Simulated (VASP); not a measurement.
Output of a VASP run:

File OUTCAR:
```
 ion  position               nearest neighbor table
   1  0.000  0.000  0.000-   2 2.65   2 2.65   2 2.65   2 2.65
   2  0.250  0.250  0.250-   1 2.65   1 2.65   1 2.65   1 2.65
  LATTYP: Found a face centered cubic cell.
 ALAT       =     6.1124687414
 Subroutine PRICEL returns:
 Original cell was already a primitive cell.
 Subroutine GETGRP returns: Found 24 space group operations
The static configuration has the point symmetry T_d .
The dynamic configuration has the point symmetry T_d .
 Subroutine INISYM returns: Found 24 space group operations
 Subroutine IBZKPT returns following result:
 Found     47 irreducible k-points:

 Following reciprocal coordinates:
            Coordinates               Weight
  0.000000  0.000000  0.000000      1.000000
  0.100000  0.000000  0.000000      8.000000
  0.200000  0.000000  0.000000      8.000000
  0.300000  0.000000  0.000000      8.000000
  0.400000  0.000000  0.000000      8.000000
  0.500000  0.000000  0.000000      4.000000
  0.100000  0.100000  0.000000      6.000000
  0.200000  0.100000  0.000000     24.000000
  0.300000  0.100000  0.000000     24.000000
  0.400000  0.100000  0.000000     24.000000
  0.500000  0.100000  0.000000     24.000000
 -0.400000  0.100000  0.000000     24.000000
 -0.300000  0.100000  0.000000     24.000000
 -0.200000  0.100000  0.000000     24.000000
 -0.100000  0.100000  0.000000     12.000000
  0.200000  0.200000  0.000000      6.000000
  0.300000  0.200000  0.000000     24.000000
  0.400000  0.200000  0.000000     24.000000
  0.500000  0.200000  0.000000     24.000000
 -0.400000  0.200000  0.000000     24.000000
 -0.300000  0.200000  0.000000     24.000000
 -0.200000  0.200000  0.000000     12.000000
  0.300000  0.300000  0.000000      6.000000
  0.400000  0.300000  0.000000     24.000000
  0.500000  0.300000  0.000000     24.000000
 -0.400000  0.300000  0.000000     24.000000
 -0.300000  0.300000  0.000000     12.000000
  0.400000  0.400000  0.000000      6.000000
  0.500000  0.400000  0.000000     24.000000
 -0.400000  0.400000  0.000000     12.000000
  0.500000  0.500000  0.000000      3.000000
  0.300000  0.200000  0.100000     24.000000
  0.400000  0.200000  0.100000     48.000000
  0.500000  0.200000  0.100000     48.000000
 -0.400000  0.200000  0.100000     24.000000
  0.400000  0.300000  0.100000     24.000000
  0.500000  0.300000  0.100000     48.000000
 -0.400000  0.300000  0.100000     48.000000
 -0.300000  0.300000  0.100000     48.000000
 -0.200000  0.300000  0.100000     24.000000
   k-points           NKPTS =     47   k-points in BZ     NKDIM =     47   number of bands    NBANDS=     13
   number of dos      NEDOS =    301   number of ions     NIONS =      2
   total plane-waves  NPLWV =  32768
   dimension x,y,z NGX =    32 NGY =   32 NGZ =   32
   dimension x,y,z NGXF=    64 NGYF=   64 NGZF=   64
   ions per type =               1   1
   PREC   = accura    normal or accurate (medium, high low for compatibility)
   ISTART =      0    job   : 0-new  1-cont  2-samecut
   ICHARG =      2    charge: 1-file 2-atom 10-const
   ISPIN  =      1    spin polarized calculation?
   LNONCOLLINEAR =      F non collinear calculations
   LSORBIT =      F    spin-orbit coupling
   INIWAV =      1    electr: 0-lowe 1-rand  2-diag
   ENCUT  =  520.0 eV  38.22 Ry    6.18 a.u.   8.04  8.04  8.04*2*pi/ulx,y,z
   NELM   =    100;   NELMIN=  2; NELMDL= -5     # of ELM steps
   EDIFF  = 0.1E-06   stopping-criterion for ELM
   LREAL  =      F    real-space projection
   NLSPLINE    = F    spline interpolate recip. space projectors
   LMAXMIX     =    6 max onsite mixed and CHGCAR
   VOSKOWN=      0    Vosko Wilk Nusair interpolation
   EDIFFG = 0.1E-05   stopping-criterion for IOM
   NSW    =      0    number of steps for IOM
   NBLOCK =      1;   KBLOCK =      1    inner block; outer block
   IBRION =     -1    ionic relax: 0-MD 1-quasi-New 2-CG
...
```

File OSZICAR:
```
       N       E                     dE             d eps       ncg     rms          rms(c)
DAV:   1     0.120366684317E+03    0.12037E+03   -0.86286E+03  1222   0.123E+03
DAV:   2     0.506733633771E+01   -0.11530E+03   -0.10900E+03  1342   0.284E+02
DAV:   3    -0.109328567143E+00   -0.51767E+01   -0.51382E+01  1482   0.609E+01
DAV:   4    -0.139005951944E+00   -0.29677E-01   -0.29671E-01  1302   0.475E+00
DAV:   5    -0.139168125276E+00   -0.16217E-03   -0.16217E-03  1477   0.338E-01    0.792E+00
DAV:   6     0.154930928084E+00    0.29410E+00   -0.63152E-01  1710   0.124E+01    0.612E+00
DAV:   7     0.164801055454E+00    0.98701E-02   -0.13160E-01  1302   0.305E+00    0.273E+00
DAV:   8     0.166101671112E+00    0.13006E-02   -0.16981E-02  1272   0.191E+00    0.215E-01
DAV:   9     0.166319548664E+00    0.21788E-03   -0.22448E-03  1417   0.765E-01    0.798E-02
DAV:  10     0.166321027285E+00    0.14786E-05   -0.18425E-04  1292   0.196E-01    0.307E-02
DAV:  11     0.166306411699E+00   -0.14616E-04   -0.63441E-05  1242   0.988E-02    0.233E-02
DAV:  12     0.166308953955E+00    0.25423E-05   -0.12868E-05  1327   0.562E-02    0.603E-03
DAV:  13     0.166308878736E+00   -0.75219E-07   -0.10280E-06  1307   0.736E-03    0.353E-03
DAV:  14     0.166308778340E+00   -0.10040E-06   -0.21702E-07  1229   0.320E-03    0.714E-04
DAV:  15     0.166308783646E+00    0.53067E-08   -0.11940E-08   921   0.110E-03
   1 F= 0.16630878E+00 E0= 0.16623925E+00  d E =0.208606E-03
```

**OUTCAR**
```
------------------------ aborting loop because EDIFF is reached ----------------------------------------
  FORCE on cell =-STRESS in cart. coord.  units (eV):
  Direction    XX          YY          ZZ          XY          YZ          ZX
  --------------------------------------------------------------------------------------
  Total        0.5726191      0.5726191      0.5726191     -0.0000000     -0.0000000      0.0000000
  in kB       16.0689123     16.0689123     16.0689123     -0.0000000     -0.0000000      0.0000000
  external PRESSURE =      16.0689123 kB  Pullay stress =       0.0000000 kB
  volume of cell :       57.09
      direct lattice vectors                 reciprocal lattice vectors
     0.000000000  3.056234371  3.056234371    -0.163600019  0.163600019  0.163600019
     3.056234371  0.000000000  3.056234371     0.163600019 -0.163600019  0.163600019
     3.056234371  3.056234371  0.000000000     0.163600019  0.163600019 -0.163600019
  FREE ENERGIE OF THE ION-ELECTRON SYSTEM (eV)
  ---------------------------------------------------
  free  energy   TOTEN  =         0.1663087836 eV

  energy  without entropy=        0.1661001775  energy(sigma->0) =        0.16623925
```
(Selected blocks of OUTCAR.)

### POSCAR
```
HgSe
1
    0.0000000000     3.0562343707     3.0562343707
    3.0562343707     0.0000000000     3.0562343707
    3.0562343707     3.0562343707     0.0000000000
Hg Se
1 1
Direct
  0.0000000000   0.0000000000   0.0000000000
  0.2500000000   0.2500000000   0.2500000000
```

**Question.** Write an INCAR and KPOINTS that could have produced this output.

**Answer.** Several could match; the one computed here: the input of the run itself, vdW-DF-cx, plane waves, VASP's PBE PAW potentials (set 64).

KPOINTS:
```
Automatic mesh
0
Gamma
10 10 10
0 0 0
```

**INCAR**
```
ENCUT=520   # plane-wave cut-off (eV)
ISIF=2   # forces and stress, cell fixed
SIGMA=0.1
PREC=Accurate
AGGAC=0.0
ISMEAR=1
LASPH=.True.
LCHARG=.False.
LREAL=.False.   # projection in real space or not
NELM=100   # most electronic steps
SYSTEM=HgSe
EDIFF=1E-7   # SCF stop (eV)
ALGO=Normal   # blocked Davidson
LMAXMIX=6
LUSE_VDW=.True.
GGA=CX
LWAVE=.False.
```

POTCAR, in this order: Hg Se (PBE.64 set). Program: vasp_std.

The compound is HgSe in the zinc blende structure. This cell is one point of a volume scan, at 0.97 of the reference volume.
